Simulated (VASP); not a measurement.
# GaF (P4/mmm) in VASP: further runs, part 2 of 2

VASP 6.6.1. The steps go on from the part before.

## Step 3: Relaxation of the atoms, PBEsol

The input, INCAR:

```
SYSTEM = GaF
ALGO = Fast ; EDIFF = 1E-6
EDIFFG = -0.01 ; ENCUT = 520
GGA = PS ; IBRION = 2
ISIF = 2 ; ISMEAR = 0
LASPH = .TRUE. ; LCHARG = .FALSE.
LREAL = .FALSE. ; LWAVE = .FALSE.
NELM = 80 ; NSW = 40
PREC = Accurate ; SIGMA = 0.05
```

The input, KPOINTS:

```
k-points
0
G
  9 9 7
  0 0 0
```

The input, POSCAR:

```
GaF
1.0
    2.8876551000      0.0000000000      0.0000000000
    0.0000000000      2.8876551000      0.0000000000
    0.0000000000      0.0000000000      3.9161309000
Ga F
1 1
Direct
    0.0000000000      0.0000000000      0.0000000000
    0.5000000000      0.5000000000      0.5000000000
```

Potentials or basis: VASP PAW PBE potentials, release 64 (Ga_d, F).

Run with:

```bash
cat potpaw_PBE.64/Ga_d/POTCAR potpaw_PBE.64/F/POTCAR > POTCAR
mpirun -np 1 vasp_std > vasp.out
```

OUTCAR:

```text
SYSTEM = GaF
   EDIFF = 1E-6
   EDIFFG = -0.01
   ENCUT = 520
   GGA = PS
   IBRION = 2
   ISIF = 2
   ISMEAR = 0
   LASPH = .TRUE.
   LREAL = .FALSE.
   NELM = 80
   NSW = 40
   PREC = Accurate

 ion  position               nearest neighbor table
   1  0.000  0.000  0.000-
   2  0.500  0.500  0.500-

  LATTYP: Found a simple tetragonal cell.
 ALAT       =     2.8876551000
 C/A-ratio  =     1.3561629642

  Lattice vectors:

 A1 = (   2.8876551000,   0.0000000000,   0.0000000000)
 A2 = (   0.0000000000,   2.8876551000,   0.0000000000)
 A3 = (   0.0000000000,   0.0000000000,   3.9161309000)

Analysis of symmetry for initial positions (statically):
=====================================================================
 Subroutine PRICEL returns:
 Original cell was already a primitive cell.

 Routine SETGRP: Setting up the symmetry group for a
 simple tetragonal supercell.

 Subroutine GETGRP returns: Found 16 space group operations
 (whereof 16 operations were pure point group operations)
 out of a pool of 16 trial point group operations.

The static configuration has the point symmetry D_4h.

Analysis of symmetry for dynamics (positions and initial velocities):
=====================================================================
 Subroutine PRICEL returns:
 Original cell was already a primitive cell.

 Routine SETGRP: Setting up the symmetry group for a
 simple tetragonal supercell.

 Subroutine GETGRP returns: Found 16 space group operations
 (whereof 16 operations were pure point group operations)
 out of a pool of 16 trial point group operations.

The dynamic configuration has the point symmetry D_4h.

 Subroutine INISYM returns: Found 16 space group operations
 (whereof 16 operations are pure point group operations),
 and found     1 'primitive' translations

----------------------------------------------------------------------------------------

                                     Primitive cell

  volume of cell :      32.6549

  direct lattice vectors                    reciprocal lattice vectors
     2.887655100  0.000000000  0.000000000     0.346301745  0.000000000  0.000000000
     0.000000000  2.887655100  0.000000000     0.000000000  0.346301745  0.000000000
     0.000000000  0.000000000  3.916130900     0.000000000  0.000000000  0.255354079

  length of vectors
     2.887655100  2.887655100  3.916130900     0.346301745  0.346301745  0.255354079

  position of ions in fractional coordinates (direct lattice)
     0.000000000  0.000000000  0.000000000
     0.500000000  0.500000000  0.500000000

  ion indices of the primitive-cell ions
   primitive index   ion index
                 1           1
                 2           2

----------------------------------------------------------------------------------------

 KPOINTS: k-points

Automatic generation of k-mesh.
 Grid dimensions read from file:
 generate k-points for:    9    9    7

 Generating k-lattice:

  Cartesian coordinates                     Fractional coordinates (reciprocal lattice)
     0.038477972  0.000000000  0.000000000     0.111111111  0.000000000  0.000000000
[... 42 lines left out ...]
   number of dos      NEDOS =    301   number of ions     NIONS =      2
   total plane-waves  NPLWV =  17280
   dimension x,y,z NGX =    24 NGY =   24 NGZ =   30
   dimension x,y,z NGXF=    48 NGYF=   48 NGZF=   60
   ions per type =               1   1
   NGX,Y,Z   is equivalent  to a cutoff of  13.82, 13.82, 12.74 a.u.
   NGXF,Y,Z  is equivalent  to a cutoff of  27.63, 27.63, 25.47 a.u.
 SYSTEM =  GaF
   PREC   = accura    normal or accurate (medium, high low for compatibility)
   ISTART =      0    job   : 0-new  1-cont  2-samecut
   ICHARG =      2    charge: 1-file 2-atom 10-const
   ISPIN  =      1    spin polarized calculation?
   LNONCOLLINEAR =      F non collinear calculations
   LSORBIT =      F    spin-orbit coupling
   LASPH  =      T    aspherical Exc in radial PAW
   ENCUT  =  520.0 eV  38.22 Ry    6.18 a.u.   5.37  5.37  7.28*2*pi/ulx,y,z
   NELM   =     80;   NELMIN=  2; NELMDL= -5     # of ELM steps
   EDIFF  = 0.1E-05   stopping-criterion for ELM
   LREAL  =      F    real-space projection
   EDIFFG = -.1E-01   stopping-criterion for IOM
   NSW    =     40    number of steps for IOM
   IBRION =      2    ionic relax: 0-MD 1-quasi-New 2-CG
   NFREE  =      1    steps in history (QN), initial steepest desc. (CG)
   ISIF   =      2    stress and relaxation
   ISYM   =      2    0-nonsym 1-usesym 2-fastsym
   POTIM  = 0.5000    time-step for ionic-motion
   TEBEG  =    0.0;   TEEND  =   0.0 temperature during run
   PSTRESS=    0.0 pullay stress
   NELECT =      20.0000    total number of electrons
   NUPDOWN=      -1.0000    fix difference up-down
   EMIN   =  10.00;   EMAX   =-10.00  energy-range for DOS
   EFERMI =   0.00;   METHOD = LEGACY
   ISMEAR =     0;   SIGMA  =   0.05  broadening in eV -4-tet -1-fermi 0-gaus
   EFERMI_NEDOS =   21; number of points for ismear=-14 and -15
   IALGO  =     68    algorithm
   IMIX   =      4    mixing-type and parameters
     AMIX     =   0.40;   BMIX     =  1.00
     AMIX_MAG =   1.60;   BMIX_MAG =  1.00
  volume/ion in A,a.u.               =      16.33       110.18
  Fermi-wavevector in a.u.,A,eV,Ry     =   1.390280  2.627248 26.298401  1.932878
  Thomas-Fermi vector in A             =   2.514230
   LORBIT       =      0    0 simple, 1 ext, 2 COOP (PROOUT), +10 PAW based schemes
   GGA     = PS    functional components
   LHFCALC =     F    Hartree Fock is set to
   AEXX    =    0.0000 exact exchange contribution
   IVDW    =     0    specifies the selected vdW correction
   LEPSILON=     F    determine dielectric tensor
   LRPA    =     F    only Hartree local field effects (RPA)
 conjugate gradient relaxation of ions
 non-spin polarized calculation
 RMM-DIIS sequential band-by-band and
 Gauss-broadening in eV      SIGMA  =   0.05
  energy-cutoff  :      520.00
  volume of cell :       32.65
 maximum number of plane-waves:       900
 NGX is ok and might be reduce to    24
   NGX = 11   NGY = 11   NGZ = 15

 number of electron      20.0000002 magnetization

 Free energy of the ion-electron system (eV)
  ---------------------------------------------------
  ext. energy  EPLUGINS =         0.00000000
  ---------------------------------------------------
  free energy    TOTEN  =        -7.59882145 eV

  energy without entropy =       -7.59882133  energy(sigma->0) =       -7.59882139

 E-fermi :   1.7007     XC(G=0): -10.1606

 val. band max:        1.5502768982   @ k =   0.4444   0.4444   0.2857
 cond. band min:       1.8429296378   @ k =   0.4444   0.0000   0.0000
 fundamental gap:      0.2926527396
 Fermi energy:         1.7007015729

 k-point     1 :       0.0000    0.0000    0.0000
  band No.  band energies     occupation
      1     -19.5096      2.00000
      2     -12.6772      2.00000
      3     -12.5334      2.00000
      4     -12.3669      2.00000
      5     -12.3669      2.00000
      6     -12.3487      2.00000
      7      -4.8578      2.00000
      8      -1.9186      2.00000
      9      -0.2545      2.00000
     10      -0.2545      2.00000
     11       7.2528      0.00000
     12      10.7353      0.00000
     13      11.8780      0.00000
     14      11.8781      0.00000
[... 377 lines left out ...]
      1     -19.2450      2.00000
      2     -12.5505      2.00000
      3     -12.4735      2.00000
      4     -12.4483      2.00000
      5     -12.3706      2.00000
      6     -12.3495      2.00000
      7      -3.5081      2.00000
      8      -1.5157      2.00000
      9      -0.3309      2.00000
     10       0.4603      2.00000
     11       2.2718      0.00000
     12       7.4076      0.00000
     13      11.7463      0.00000
     14      14.5933      0.00000

 [... further k-points ...]

------------------------ aborting loop because EDIFF is reached ----------------------------------------

  FORCE on cell =-STRESS in cart. coord.  units (eV):
  Direction    XX          YY          ZZ          XY          YZ          ZX
  --------------------------------------------------------------------------------------
  -------------------------------------------------------------------------------------
  Total       -0.4792042     -0.4792042     -3.5775273      0.0000000      0.0000000      0.0000000
  in kB      -23.5116650    -23.5116650   -175.5277168      0.0000000      0.0000000      0.0000000
  external PRESSURE =     -74.1836823 kB  Pullay stress =       0.0000000 kB

 VOLUME and BASIS-vectors are now :
 -----------------------------------------------------------------------------
  energy-cutoff  :      520.00
  volume of cell :       32.65
      direct lattice vectors                 reciprocal lattice vectors
     2.887655100  0.000000000  0.000000000     0.346301745  0.000000000  0.000000000
     0.000000000  2.887655100  0.000000000     0.000000000  0.346301745  0.000000000
     0.000000000  0.000000000  3.916130900     0.000000000  0.000000000  0.255354079

 POSITION                                       TOTAL-FORCE (eV/Angst)
 -----------------------------------------------------------------------------------
      0.00000      0.00000      0.00000         0.000000      0.000000      0.000000
      1.44383      1.44383      1.95807         0.000000      0.000000      0.000000
 -----------------------------------------------------------------------------------
    total drift:                                0.000000      0.000000     -0.000000

  FREE ENERGIE OF THE ION-ELECTRON SYSTEM (eV)
  ---------------------------------------------------
  free  energy   TOTEN  =        -7.5988214546 eV

  energy  without entropy=       -7.5988213288  energy(sigma->0) =       -7.59882139

 reached required accuracy - stopping structural energy minimisation
```

CONTCAR:

```text
GaF
   1.00000000000000
     2.8876550999999999    0.0000000000000000    0.0000000000000000
     0.0000000000000000    2.8876550999999999    0.0000000000000000
     0.0000000000000000    0.0000000000000000    3.9161309000000002
  Ga              F
     1     1
Direct
     0.0000000000000000    0.0000000000000000    0.0000000000000000
     0.5000000000000000    0.5000000000000000    0.5000000000000000

  0.00000000E+00  0.00000000E+00  0.00000000E+00
  0.00000000E+00  0.00000000E+00  0.00000000E+00
```

It took 16 s on 1 thread of AMD EPYC 9R45 (Zen 5), shared host; peak memory 0.13 GiB.

Results:

```
Free energy             : -7.5988 eV
Pressure after relaxing : -7.4 GPa
Band gap on the k mesh  : 0.29 eV, indirect (least direct gap 1.54 eV)
```

Stress tensor (GPa, compression positive):
```
 -2.35   0.00   0.00
  0.00  -2.35   0.00
  0.00   0.00 -17.55
```

Final structure:
```xyz
2
Lattice="2.8877 0.0000 0.0000 0.0000 2.8877 0.0000 0.0000 0.0000 3.9161" Properties=species:S:1:pos:R:3 pbc="T T T"
Ga    0.0000    0.0000    0.0000
F     1.4438    1.4438    1.9581
```

Levels at points of the mesh, in eV from the valence-band top:
| k point | band 6 | band 7 | band 8 | band 9 | band 10 | band 11 | band 12 | band 13 | band 14 |
| --- | --- | --- | --- | --- | --- | --- | --- | --- | --- |
| (0.00, 0.00, 0.00) | -13.90 | -6.41 | -3.47 | -1.80 | -1.80 | 5.70 | 9.19 | 10.33 | 10.33 |

Caveat: the relaxation stopped at its first step, so nothing moved; the PAW data sets were made with another functional, which shifts forces and pressure a little; an odd mesh through Γ misses points on the zone boundary, where band edges often lie.

## Step 4: Electrostatic potential, MS2

The input, INCAR:

```
ALGO = Normal
EDIFF = 1E-6
ENCUT = 520
ISIF = 2
ISMEAR = -1
LASPH = True
LCHARG = True
LMIXTAU = True
LREAL = False
LVHAR = True
LWAVE = False
METAGGA = MS2
NELM = 100
PREC = Accurate
SIGMA = 0.02
```

The input, KPOINTS:

```
k-points
0
Gamma
  9 9 7
```

POSCAR, as its differences from that of step 3:

```diff
@@ -7,4 +7,4 @@
 1 1
-Direct
+Cartesian
     0.0000000000      0.0000000000      0.0000000000
-    0.5000000000      0.5000000000      0.5000000000
+    1.4438275500      1.4438275500      1.9580654500
```

Potentials or basis: VASP PAW PBE potentials, release 64 (Ga_d, F).

Run with:

```bash
cat potpaw_PBE.64/Ga_d/POTCAR potpaw_PBE.64/F/POTCAR > POTCAR
mpirun -np 1 vasp_std > vasp.out
```

OUTCAR:

```text
EDIFF = 1E-6
   ENCUT = 520
   ISIF = 2
   ISMEAR = -1
   LASPH = True
   LREAL = False
   METAGGA = MS2
   NELM = 100
   PREC = Accurate

 ion  position               nearest neighbor table
   1  0.000  0.000  0.000-
   2  0.500  0.500  0.500-

  LATTYP: Found a simple tetragonal cell.
 ALAT       =     2.8876551000
 C/A-ratio  =     1.3561629642

  Lattice vectors:

 A1 = (   2.8876551000,   0.0000000000,   0.0000000000)
 A2 = (   0.0000000000,   2.8876551000,   0.0000000000)
 A3 = (   0.0000000000,   0.0000000000,   3.9161309000)

Analysis of symmetry for initial positions (statically):
=====================================================================
 Subroutine PRICEL returns:
 Original cell was already a primitive cell.

 Routine SETGRP: Setting up the symmetry group for a
 simple tetragonal supercell.

 Subroutine GETGRP returns: Found 16 space group operations
 (whereof 16 operations were pure point group operations)
 out of a pool of 16 trial point group operations.

The static configuration has the point symmetry D_4h.
[... 173 lines left out ...]
      3     -12.7089      2.00000
      4     -12.5442      2.00000
      5     -12.5442      2.00000
      6     -12.5397      2.00000
      7      -4.9590      2.00000
      8      -2.0224      2.00000
      9      -0.4412      2.00000
     10      -0.4412      2.00000
     11       7.3332      0.00000
     12      10.8786      0.00000
     13      11.9866      0.00000
     14      11.9866      0.00000
[... 377 lines left out ...]
      1     -21.0909      2.00000
      2     -12.7316      2.00000
      3     -12.6514      2.00000
      4     -12.6391      2.00000
      5     -12.5479      2.00000
      6     -12.5263      2.00000
      7      -3.5945      2.00000
      8      -1.6278      2.00000
      9      -0.5074      2.00000
     10       0.3550      2.00000
     11       2.2346      0.00000
     12       7.4925      0.00000
     13      11.8418      0.00000
     14      14.7813      0.00000

 [... further k-points ...]

------------------------ aborting loop because EDIFF is reached ----------------------------------------

  FORCE on cell =-STRESS in cart. coord.  units (eV):
  Direction    XX          YY          ZZ          XY          YZ          ZX
  --------------------------------------------------------------------------------------
  -------------------------------------------------------------------------------------
  Total       -0.3776120     -0.3776120     -3.3613241      0.0000000      0.0000000     -0.0000000
  in kB      -18.5271481    -18.5271481   -164.9199263      0.0000000      0.0000000     -0.0000000
  external PRESSURE =     -67.3247409 kB  Pullay stress =       0.0000000 kB

 VOLUME and BASIS-vectors are now :
 -----------------------------------------------------------------------------
  energy-cutoff  :      520.00
  volume of cell :       32.65
      direct lattice vectors                 reciprocal lattice vectors
     2.887655100  0.000000000  0.000000000     0.346301745  0.000000000  0.000000000
     0.000000000  2.887655100  0.000000000     0.000000000  0.346301745  0.000000000
     0.000000000  0.000000000  3.916130900     0.000000000  0.000000000  0.255354079

 POSITION                                       TOTAL-FORCE (eV/Angst)
 -----------------------------------------------------------------------------------
      0.00000      0.00000      0.00000         0.000000      0.000000      0.000000
      1.44383      1.44383      1.95807         0.000000      0.000000      0.000000
 -----------------------------------------------------------------------------------
    total drift:                                0.000000      0.000000     -0.000000

  FREE ENERGIE OF THE ION-ELECTRON SYSTEM (eV)
  ---------------------------------------------------
  free  energy   TOTEN  =       -10.8030483047 eV

  energy  without entropy=      -10.8030326269  energy(sigma->0) =      -10.80304047
```

Run time: 76 s. Hardware: 1 thread of AMD EPYC 9R45 (Zen 5), shared host; peak memory 0.14 GiB.

What came out:

| Quantity | Value |
| --- | --- |
| Free energy | -10.8030 eV |
| Pressure | -6.7 GPa |
| Band gap on the k mesh | 0.25 eV, indirect (least direct gap 1.61 eV) |

Stress tensor (GPa, compression positive):
```
 -1.85   0.00   0.00
  0.00  -1.85   0.00
  0.00   0.00 -16.49
```

Caveat: the PAW data sets were made with another functional, which shifts forces and pressure a little; an odd mesh through Γ misses points on the zone boundary, where band edges often lie.

## Step 5: Overview

| task | level | cell | cutoff (eV) | smearing | gap on the mesh (eV) | pressure (GPa) |
| --- | --- | --- | --- | --- | --- | --- |
| relaxation of cell and atoms | PBE | relaxed | 600 | gaussian 0.05 eV | 1.31 | -0.2 |
| relaxation of the atoms | PBEsol | atoms relaxed | 520 | gaussian 0.05 eV | 0.29 | -7.4 |
| electrostatic potential | MS2 | as given | 520 | fermi-dirac 0.02 eV | 0.25 | -6.7 |

Alike in all rows: potentials or basis VASP PAW PBE potentials, release 64 (Ga_d, F); no spin polarisation; k mesh 9 × 9 × 7.

Caveats: an odd mesh through Γ misses points on the zone boundary, where band edges often lie; the PAW data sets were made with another functional, which shifts forces and pressure a little (some runs); the relaxation stopped at its first step, so nothing moved (some runs).

Total energies depend on the potentials used, so only differences within one code and one set of settings carry meaning.
